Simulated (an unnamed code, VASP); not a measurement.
## TePb in two plane-wave programs

Aim: how closely do two programs agree when they are given the same cell, functional and k mesh? The cell is taken from a series of runs on this material, whose earlier steps may have relaxed, scaled, displaced or heated it; both programs get it as it stands.

Calculated with the unnamed code; plane waves, with VASP 6.6.1 beside it; HSE06.

## Step 1: The structure

Symmetry: Fm-3m, No. 225, cubic system. Conventional cell: a = 6.444 Å, b = 6.444 Å, c = 6.444 Å, α = 90.00°, β = 90.00°, γ = 90.00°. Pb has 6 Te at 3.22 Å nearest. Nearest to Te lie 6 Pb at 3.22 Å. Farther neighbours and most contacts between anions are not listed.

## Step 2: VASP: single point, HSE06

With cell and atoms fixed, the geometry can't cause a difference; cores, projectors, grids and the points listed under the comparison can.

Lines of VASP's logs that name or quote its potential files are left out.

The run reads the wave functions of an earlier VASP run, which isn't shown here.

INCAR

```
SYSTEM = TePb
PREC = Accurate
ENCUT = 400
EDIFF = 1E-06
NELM = 100
ISMEAR = -1
SIGMA = 0.02
LREAL = .FALSE.
ALGO = Normal
LHFCALC = .TRUE.
AEXX = 0.25
GGA = PE
HFSCREEN = 0.208
LASPH = .TRUE.
NBANDS = 16
PRECFOCK = Fast
LORBIT = 11
LWAVE = .FALSE.
LCHARG = .FALSE.
KPAR = 8
ISIF = 2
```

POSCAR

```
TePb
1.0
    0.0000000000      3.2217562120      3.2217562120
    3.2217562120      0.0000000000      3.2217562120
    3.2217562120      3.2217562120      0.0000000000
Pb Te
1 1
Direct
    0.0000000000      0.0000000000      0.0000000000
    0.5000000000      0.5000000000      0.5000000000
```

KPOINTS

```
Automatic mesh
0
Gamma
5 5 5
0 0 0
```

The projector-augmented-wave data sets are Pb_d and Te (PBE family, release 64).

On the command line:

```bash
mpirun -np 8 vasp_std
```

Numbers of over 12 decimals in the logs are rounded to 6 here.

The log of the run:

```text
[banner, memory and clock lines left out]
running    8 mpi-ranks, on    1 nodes
 distrk:  each k-point on    1 cores,    8 groups
 distr:  one band on    1 cores,    1 groups

 POSCAR found type information on POSCAR PbTe
 POSCAR found :  2 types and       2 ions
|                                                                             |
|           W    W    AA    RRRRR   N    N  II  N    N   GGGG   !!!           |
|           W    W   A  A   R    R  NN   N  II  NN   N  G    G  !!!           |
|           W    W  A    A  R    R  N N  N  II  N N  N  G       !!!           |
|           W WW W  AAAAAA  RRRRR   N  N N  II  N  N N  G  GGG   !            |
|           WW  WW  A    A  R   R   N   NN  II  N   NN  G    G                |
|           W    W  A    A  R    R  N    N  II  N    N   GGGG   !!!           |
|                                                                             |
|     For optimal performance we recommend to set                             |
|       NCORE = 2 up to number-of-cores-per-socket                            |
|     NCORE specifies how many cores store one orbital (NPAR=cpu/NCORE).      |
|     This setting can greatly improve the performance of VASP for DFT.       |
|     The default, NCORE=1 might be grossly inefficient on modern             |
|     multi-core architectures or massively parallel machines. Do your        |
|     Unfortunately you need to use the default for GW and RPA                |
|     calculations (for HF NCORE is supported but not extensively tested      |
|     yet).                                                                   |
|                                                                             |

 LDA part: xc-table for (Slater+PW92), standard interpolation
 found WAVECAR, reading the header
 POSCAR, INCAR and KPOINTS ok, starting setup
 FFT: planning ... GRIDC
 FFT: planning ... GRID_SOFT
 FFT: planning ... GRID
 reading WAVECAR
 the WAVECAR file was read successfully
 initial charge from wavefunction
 entering main loop
       N       E                     dE             d eps       ncg     rms          rms(c)
DAV:   1    -0.896184786065E+01   -0.89618E+01   -0.11565E+00   320   0.997E+00    0.925E+00
DAV:   2    -0.896912222020E+01   -0.72744E-02   -0.35232E-02   360   0.131E+00    0.593E+00
DAV:   3    -0.896779298993E+01    0.13292E-02   -0.23712E-03   432   0.522E-01    0.365E+00
DAV:   4    -0.896746932615E+01    0.32366E-03   -0.62202E-04   368   0.233E-01    0.219E+00
DAV:   5    -0.896741199513E+01    0.57331E-04   -0.14731E-04   384   0.112E-01    0.133E+00
DAV:   6    -0.896739316130E+01    0.18834E-04   -0.18072E-05   360   0.485E-02    0.797E-01
DAV:   7    -0.896738718322E+01    0.59781E-05   -0.46882E-06   384   0.228E-02    0.475E-01
DAV:   8    -0.896738703252E+01    0.15070E-06   -0.16662E-06   352   0.111E-02
   1 F= -.89673870E+01 E0= -.89673870E+01  d E =-.274286E-11
```

Parts of OUTCAR (step 2):

```text
ion  position               nearest neighbor table
   1  0.000  0.000  0.000-   2 3.22   2 3.22   2 3.22   2 3.22   2 3.22   2 3.22
   2  0.500  0.500  0.500-   1 3.22   1 3.22   1 3.22   1 3.22   1 3.22   1 3.22

  LATTYP: Found a face centered cubic cell.
 ALAT       =     6.4435124240

 Subroutine GETGRP returns: Found 48 space group operations
 (whereof 48 operations were pure point group operations)

The static configuration has the point symmetry O_h .

 Found     10 irreducible k-points:

   k-points           NKPTS =     10   k-points in BZ     NKDIM =    125   number of bands    NBANDS=     16

   dimension x,y,z NGX =    30 NGY =   30 NGZ =   30
   dimension x,y,z NGXF=    60 NGYF=   60 NGZF=   60

   ENCUT  =  400.0 eV  29.40 Ry    5.42 a.u.   7.43  7.43  7.43*2*pi/ulx,y,z

   NELECT =      20.0000    total number of electrons

 k-points in reciprocal lattice and weights: Automatic mesh
   0.00000000  0.00000000  0.00000000       0.008
   0.20000000  0.00000000  0.00000000       0.064
   0.40000000  0.00000000  0.00000000       0.064
   0.20000000  0.20000000  0.00000000       0.048
   0.40000000  0.20000000  0.00000000       0.192
  -0.40000000  0.20000000  0.00000000       0.192
  -0.20000000  0.20000000  0.00000000       0.096
   0.40000000  0.40000000  0.00000000       0.048
  -0.40000000  0.40000000  0.00000000       0.096
  -0.40000000  0.40000000  0.20000000       0.192

  exchange ACFDT corr.  =         0.00000000  see jH, gK, PRB 81, 115126

 average (electrostatic) potential at core
       1 -85.8657       2 -84.2880

 E-fermi :   5.7782

 k-point     1 :       0.0000    0.0000    0.0000
  band No.  band energies     occupation
    ...
      6      -7.8901      2.00000
      7      -0.4349      2.00000
      8       3.8430      2.00000
      9       3.8430      2.00000
     10       3.8430      2.00000
     11      10.2350      0.00000
     12      10.2350      0.00000
     13      10.2350      0.00000
     14      11.8097      0.00000
     15      11.8097      0.00000
    ...

 k-point     2 :       0.2000    0.0000    0.0000
  band No.  band energies     occupation
    ...
      6      -7.5110      2.00000
      7      -1.6528      2.00000
      8       3.9569      2.00000
      9       3.9569      2.00000
     10       4.5142      2.00000
     11       8.5318      0.00000
     12       8.8349      0.00000
     13       8.8349      0.00000
     14      11.7635      0.00000
     15      12.5868      0.00000
    ...

 k-point     3 :       0.4000    0.0000    0.0000
  band No.  band energies     occupation
    ...
      6      -6.5598      2.00000
      7      -3.5644      2.00000
      8       4.2498      2.00000
      9       4.2498      2.00000
     10       5.2965      2.00000
     11       6.8482      0.00000
     12       7.3247      0.00000
     13       7.3247      0.00000
     14      13.4986      0.00000
     15      14.5987      0.00000
    ...

  Total        0.5717046      0.5717046      0.5717046     -0.0000000     -0.0000000     -0.0000000
  in kB       13.6953855     13.6953855     13.6953855     -0.0000000     -0.0000000     -0.0000000
  external PRESSURE =      13.6953855 kB  Pullay stress =       0.0000000 kB

  energy-cutoff  :      400.00
  volume of cell :       66.88
      direct lattice vectors                 reciprocal lattice vectors
     0.000000000  3.221756212  3.221756212    -0.155194859  0.155194859  0.155194859
     3.221756212  0.000000000  3.221756212     0.155194859 -0.155194859  0.155194859
     3.221756212  3.221756212  0.000000000     0.155194859  0.155194859 -0.155194859

 POSITION                                       TOTAL-FORCE (eV/Angst)
 -----------------------------------------------------------------------------------
      0.00000      0.00000      0.00000        -0.000000     -0.000000      0.000000
      3.22176      3.22176      3.22176         0.000000      0.000000     -0.000000
 -----------------------------------------------------------------------------------
    total drift:                               -0.000000      0.000005     -0.000003

  FREE ENERGIE OF THE ION-ELECTRON SYSTEM (eV)
  ---------------------------------------------------
  free  energy   TOTEN  =        -8.9673870325 eV

  energy  without entropy=       -8.9673870325  energy(sigma->0) =       -8.96738703

 total charge
# of ion       s       p       d       tot
------------------------------------------
    1        1.493   0.545   9.839  11.876
    2        1.334   2.159   0.018   3.510
--------------------------------------------------
tot          2.827   2.703   9.856  15.386

[... 3 further parts left out ...]
```

The k-mesh is coarse for exact exchange; levels may shift by about 0.1 eV on a finer one.

## Step 3: unnamed code: single point, HSE06

The unnamed code runs on its PAW soft_1 files.

The same cell, functional, mesh and smearing now go to the unnamed code.

input.yaml

```yaml
crystal:
  lattice:
    - [0.0, 3.221756212, 3.221756212]
    - [3.221756212, 0.0, 3.221756212]
    - [3.221756212, 3.221756212, 0.0]
  atoms:
    - { symbol: Pb, position: [0.0, 0.0, 0.0] }
    - { symbol: Te, position: [0.5, 0.5, 0.5] }
kpoints:
  mp_grid: { grid: [5, 5, 5] }
scf:
  occupations: { method: fermi_dirac, width: 0.02 }
hamiltonian:
  xc: hse06
  pseudopotentials: { kind: paw, paw: { folder: soft_1 } }
basis:
  ecutwfc: 600
output:
  forces: true
  stress: true
```

On the command line:

```bash
dft run input.yaml --threads 8 --pin off --max-ram 18432MiB --backend cpu --events-out ev --progress --plain --runs-dir out
```

The log of the run:

```text
Warning: output.stress: scf.convergence.dr2_threshold = 1e-7 eV (the SCF's general default) is looser than the 2e-10 eV advised for a printed stress (1e-10 eV for each atom of the cell: 2). What an SCF threshold leaves in a stress goes as its square root, and in the free energy as the threshold itself, and one threshold admits the most on a small cell: [figures from the program's tests cut] Set scf.convergence.dr2_threshold to 2e-10 eV or tighter. The threshold is an SCF's pass mark: one that does not reach it within its budget of iterations ends unconverged, or closes short of it on a stop that the run arms, and scf.convergence.dr2_threshold's page says what that costs each kind of run
Warning: output.stress: scf.exx.energy_threshold = 1e-6 eV is looser than the 2e-8 eV advised for a stress under a hybrid functional (1e-8 eV for each atom of the cell: 2). Every SCF of the exchange loop can meet its threshold on dr2 while the loop round them stops early: no threshold on dr2 bounds what that leaves in the stress. Set scf.exx.energy_threshold to 2e-8 eV or tighter. The threshold is the loop's pass mark: a loop that does not reach it within its budget of cycles ends unconverged, and scf.exx.energy_threshold's page has the law
Engine: dft, aarch64-unknown-linux-gnu
Pseudopotentials: kind: paw
Pseudopotential: Pb, paw, valence charge 14, recommended cutoff 420 eV (normal), soft_1/Pb.paw
Pseudopotential: Te, paw, valence charge 16, recommended cutoff 420 eV (normal), soft_1/Te.paw
Functional definition: HSE06
  parameter a = 0.25
  parameter omega = 0.11/bohr
  exchange = pbe_x - a*pbe_x_sr(omega) + a*exact_x_sr(omega)
  correlation = pbe_c
Crystal: 2 atoms, lattice volume = 66.882 Å³
Basis set: ecut = 600 eV, 2229 PW (Γ), exchange–correlation on 80×80×80 points (8 copies of the dense FFT grid, shifted against one another)
Bands: 19, of which v1, the nominal top of the filled ones, is band 15 counted from 1 (14 counted from 0)
Symmetry: 48 space group operations
Space group: Fm-3m (ITA 225), of the structure as read, at distance tolerance 4.1e-5 Å
k-points: 10 of 125
Non-local potential: Pb, projectors of the file, l = 0: 2, l = 1: 2, l = 2: 2, l = 3: 1
Non-local potential: Te, projectors of the file, l = 0: 2, l = 1: 2, l = 2: 2, l = 3: 1
PAW form: soft (Blöchl's): semilocal exchange-correlation on the pseudo side does not see the compensation charge
PAW frozen core: Pb, regenerated for the run's functional, and the local potential with it (the file was generated under x = pbe(κ = 0.804, μ = 0.219515), c = pbe(β = 0.066725))
PAW frozen core: Te, regenerated for the run's functional, and the local potential with it (the file was generated under x = pbe(κ = 0.804, μ = 0.219515), c = pbe(β = 0.066725))
PAW one-centre angular grid: Pb, 590 points (default); XC on 64 Gauss nodes
PAW one-centre angular grid: Te, 590 points (default); XC on 64 Gauss nodes
Initial density: superposition of atomic densities (chi_scale 0.1, normalization cell, long waves kept (reshape's long-wave potential 0.00 eV rms))
Initial wavefunctions: pseudopotential atomic-orbital guess
Functional: x = pbe(κ = 0.804, μ = 0.219515), c = pbe(β = 0.066725), warm-up for x = pbe(κ = 0.804, μ = 0.219515) + 0.25 (exact − pbe) at short range (hse, ω = 0.207870 Å⁻¹), c = pbe(β = 0.066725); HSE06 as pw.x's `hse` composes it (authors' and Libxc's form: `xc: wpbeh`)
SCF iter   1: F=—  HF=-18890.014858 eV  |F-HF|=—  |Δ(HF+E_count)|=         —  Δρ=2.54e-2  dr2=1.20e0  ethr=1.00e-1  ⟨swp⟩=7.0  Hψ=528  notcnv=0
preconditioner: auto → none  [insulator: Δε(μ)=1.437 eV  Ē_g=14.339 eV  σ=0.020 eV  W_gap=1.00  n_scr=14 (ndim 8)  ℏωp=20.3 eV  f_vac=0.000  D(μ)=0.00/eV (n_scr^D=0)]
iter 2 solved again at ethr=2.75e-4 eV; its pass at ethr=3.98e-3 eV (dr2=8.25e-2 eV) is discarded
SCF iter   2: F=—  HF=-18889.704168 eV  |F-HF|=—  |Δ(HF+E_count)|=   3.11e-1  Δρ=8.75e-3  dr2=8.22e-2  ethr=2.75e-4  ⟨swp⟩=3.0  Hψ=928  notcnv=0  defer=1
SCF iter   3: F=—  HF=-18889.673384 eV  |F-HF|=—  |Δ(HF+E_count)|=   3.08e-2  Δρ=3.52e-3  dr2=6.37e-3  ethr=2.74e-4  ⟨swp⟩=4.1  Hψ=489  notcnv=0  defer=1
SCF iter   4: F=-18889.674272 eV  HF=-18889.674302 eV  |F-HF|=3.06e-5  |Δ(HF+E_count)|=   9.18e-4  Δρ=5.69e-4  dr2=1.26e-4  ethr=2.12e-5  ⟨swp⟩=3.5  Hψ=511  notcnv=0  defer=1
SCF 1 stopped early in 4 iterations: F = -18889.674272 eV  dr2 = 1.26e-4
  greatest PAW one-centre occupation: 0.998 electrons in one spin orbital (limit 2), on the Te atom at site 1 (counted from 0), in its partial waves of l = 2
Initial density: handed on by an earlier stage of this run
Initial wavefunctions: those handed on with the density
Functional: x = pbe(κ = 0.804, μ = 0.219515) + 0.25 (exact − pbe) at short range (hse, ω = 0.207870 Å⁻¹), c = pbe(β = 0.066725); HSE06 as pw.x's `hse` composes it (authors' and Libxc's form: `xc: wpbeh`)
Exchange kernel: α = 0.2500, screened, ω = 0.2079 Å⁻¹, Wigner–Seitz truncation, v(0) = 1046.3148 eV·Å³, q-mesh 5×5×5, nearest image of the exchange supercell L = 22.78 Å, pair-density grid 20×20×20, without the augmentation charges, whose exchange is taken in its separable form by FFT convolution over the k-point mesh (sized by the pseudopotential files, 30×30×30 at the most), smooth part of the exact exchange by density-matrix convolution
Frozen-core exchange: fock
SCF iter   1: F=—  HF=-18897.664071 eV  |F-HF|=—  |Δ(HF+E_count)|=         —  Δρ=4.92e-3  dr2=1.36e-2  ethr=4.20e-6  ⟨swp⟩=6.3  Hψ=874  notcnv=0
preconditioner: auto → none  [insulator: Δε(μ)=1.569 eV  Ē_g=16.520 eV  σ=0.020 eV  W_gap=1.00  n_scr=14 (ndim 8)  ℏωp=20.3 eV  f_vac=0.011  D(μ)=0.00/eV (n_scr^D=0)]
SCF iter   2: F=—  HF=-18897.659830 eV  |F-HF|=—  |Δ(HF+E_count)|=   4.24e-3  Δρ=1.17e-3  dr2=1.25e-3  ethr=4.20e-6  ⟨swp⟩=4.0  Hψ=546  notcnv=0
SCF iter   3: F=—  HF=-18897.665243 eV  |F-HF|=—  |Δ(HF+E_count)|=   5.41e-3  Δρ=9.35e-4  dr2=4.60e-4  ethr=1.77e-6  ⟨swp⟩=4.0  Hψ=572  notcnv=0
SCF iter   4: F=—  HF=-18897.665121 eV  |F-HF|=—  |Δ(HF+E_count)|=   1.22e-4  Δρ=1.53e-4  dr2=2.73e-5  ethr=1.42e-6  ⟨swp⟩=3.0  Hψ=391  notcnv=0
SCF iter   5: F=-18897.665209 eV  HF=-18897.665211 eV  |F-HF|=2.62e-6  |Δ(HF+E_count)|=   9.05e-5  Δρ=8.10e-5  dr2=6.09e-6  ethr=3.66e-8  ⟨swp⟩=4.0  Hψ=478  notcnv=0
SCF 2 stopped early in 5 iterations: F = -18897.665209 eV  dr2 = 6.09e-6
hybrid outer 1: dexx = +6.072e-3 eV, tail = 2.89e-5 eV
Exchange kernel: α = 0.2500, screened, ω = 0.2079 Å⁻¹, Wigner–Seitz truncation, v(0) = 1046.3148 eV·Å³, q-mesh 5×5×5, nearest image of the exchange supercell L = 22.78 Å, pair-density grid 20×20×20, without the augmentation charges, whose exchange is taken in its separable form by FFT convolution over the k-point mesh (sized by the pseudopotential files, 30×30×30 at the most), smooth part of the exact exchange by density-matrix convolution
Frozen-core exchange: fock
SCF iter   1: F=—  HF=-18897.664929 eV  |F-HF|=—  |Δ(HF+E_count)|=         —  Δρ=4.62e-5  dr2=1.31e-6  ethr=4.82e-7  ⟨swp⟩=4.3  Hψ=445  notcnv=0
preconditioner: auto → none  [insulator: Δε(μ)=1.582 eV  Ē_g=16.511 eV  σ=0.020 eV  W_gap=1.00  n_scr=14 (ndim 8)  ℏωp=20.3 eV  f_vac=0.012  D(μ)=0.00/eV (n_scr^D=0)]
SCF iter   2: F=—  HF=-18897.664929 eV  |F-HF|=—  |Δ(HF+E_count)|=   1.07e-7  Δρ=1.38e-5  dr2=1.74e-7  ethr=4.07e-9  ⟨swp⟩=4.6  Hψ=506  notcnv=0
SCF iter   3: F=—  HF=-18897.664929 eV  |F-HF|=—  |Δ(HF+E_count)|=   4.45e-7  Δρ=8.47e-6  dr2=8.17e-8  ethr=2.97e-10  ⟨swp⟩=4.6  Hψ=592  notcnv=0
SCF iter   4: F=-18897.664929 eV  HF=-18897.664929 eV  |F-HF|=1.14e-9  |Δ(HF+E_count)|=   3.82e-8  Δρ=1.01e-6  dr2=4.12e-9  ethr=2.35e-10  ⟨swp⟩=3.0  Hψ=433  notcnv=0
SCF 3 converged in 4 iterations: F = -18897.664929 eV  dr2 = 4.12e-9
  Residual-converged pass: ⟨swp⟩=4.1  Hψ=496  notcnv=0  max |occ|·‖R‖ = 1.9e-6 eV (tolerance 2.4e-6 eV)  dr2=3.85e-9  dr2_onsite=1.26e-10  max |Δocc| = 5.6e-25
hybrid outer 2: dexx = +4.254e-7 eV, tail = 1.23e-8 eV, Δε = 2.94e-3 eV (about 9.55e-5 eV left of the loop's levels)
hybrid SCF converged: 2 outer / 9 inner (+4 warm-up), last move |dexx| = 4.25e-7 eV, tail = 1.23e-8 eV
Stability not checked: this state was not tested for a lower state beside it, because the functional holds exact exchange (a hybrid, or Hartree-Fock), whose exchange loop this test does not read (fock_operator; see scf.lower_state_search)
Free energy (F): -18897.664929 eV
Frozen-core exchange: fock
Harris-Foulkes:  -18897.664929 eV  (|F-HF|=1.14e-9)
Internal energy: -18897.664929 eV  (E = F + TS)
E sigma→0 (E₀):  -18897.664929 eV
Fermi energy:    9.290434 eV
--- Per-component energies (eV) ---
  E_band       = -366.997368
  E_kinetic    = 463.915292
  E_local      = -2701.540737  (includes V_loc(G=0)·N_el)
  E_nonlocal   = 370.312180
  E_hartree    = 1232.276349
  E_xc         = -263.078482
  E_vxc        = -192.478176  (∫ρ·V_xc dr)
  E_exx        = -76.539145  (= α·E_x^exact, valence–valence)
  E_paw        = -15062.055760  (= ΣΔE_a)
  E_vpaw       = -618.681165  (= ΣTr[D̂ρ^β])
  E_aug_tail   = -0.000001  (compensation charges beyond the density's cutoff)
  E_ewald      = -2861.104694
  E_core_change = 0.150060  (= ΣΔE_core)
  E_smearing   = -0.000000  (= −TS)
  E_closure    = 0.000008  (closes the sum)
  Σ components = -18897.664929   (vs F -18897.664929, Δ=0.00e0)
--- Forces (eV/Å), atoms counted from 1 ---
  atom   1  Pb    -0.00000000     0.00000000    -0.00000000
  atom   2  Te     0.00000000    -0.00000000     0.00000000
  max |Σ_I F_I| component: 2.50e-30 eV/Å
--- Stress (GPa, compression-positive) ---
        1.591174       0.000000       0.000000
       -0.000000       1.591174       0.000000
        0.000000      -0.000000       1.591174
  P = ⅓ Tr σ = 1.5912 GPa (15.912 kbar)
--- Band table (eV; the first three rows and the last of 10) ---
  k-point 0: bands = [... 11 lower, 2.7914, 7.0444, 7.0444, 7.0444, 13.4167, 13.4167]
  k-point 1: bands = [... 11 lower, 1.5570, 7.1587, 7.1587, 7.7231, 11.7435, 12.0231]
  k-point 2: bands = [... 11 lower, -0.3726, 7.4531, 7.4531, 8.4981, 10.0797, 10.5122]
  k-point 9: bands = [... 11 lower, -0.0553, 4.7499, 4.7826, 7.8299, 11.0159, 13.9114]
  guard bands above this table: 2 of the run's 19 bands. The solve was not asked for them (output.publish_guard_bands: true or output.eigenvalues: true publishes all)
```

Together with a second run for the bands (not shown), it took 4.5 min on 8 threads of Arm Neoverse V1, shared host.

Reading the cycles: dr2 is the Hartree energy of the density residual (eV), the measure of convergence; HF is the Harris–Foulkes estimate of the energy, which meets the free energy F at convergence.

The run ends at a pressure of 1.59 GPa.

## Step 4: Differences

Known differences besides the potentials themselves: exact exchange at q = 0 is treated differently, which shows on coarse meshes; VASP keeps PBE cores, the unnamed code makes them for the functional; the data sets hold 30 valence electrons in the unnamed code (on its PAW soft_1 files) and 20 in VASP; the cutoff is 600 eV in the unnamed code and 400 eV in VASP; VASP takes a coarser grid for exact exchange (PRECFOCK = Fast). Total energies have different zeros and are not compared.

Both answers:

| quantity | unnamed code | VASP | difference |
| --- | --- | --- | --- |
| pressure (GPa) | 1.59 | 1.37 | +0.22 |
| gap on the k mesh (eV) | 1.582 | 1.552 | +0.030 |

A gap on the mesh is an upper bound, since the band edges may lie between its points; neither run holds spin-orbit coupling, which can move the band edges of a compound of Pb.

## Step 5: Results

* difference in gap on the k mesh (single point, HSE06): 0.030 eV

**Reading.** The difference in gap on the k mesh is 0.030 eV (single point, HSE06), within the 0.08 eV picked in this series as the mark of a large difference. The data sets hold unlike numbers of valence electrons (30 in the unnamed code and 20 in VASP), so part of the differences may come from the potentials. Such differences can come from data sets, numerical settings and the points named under the comparisons, not from the functional's error against experiment.

[Lines on the potential files, build, host, timing and source positions are cut from VASP's logs without a mark.]

[Logs are printed without paths, hosts, clocks, repeated set-up lines and the standing remarks that a program may print on its own settings, such as how far it seeks lower states.]

[Hosts, paths, dates, database ids (printed as entryN), source tags and the programs' standing remarks are cut or masked in the printed files.]

[VASP runs that did not converge can be left out without a line of their own.]
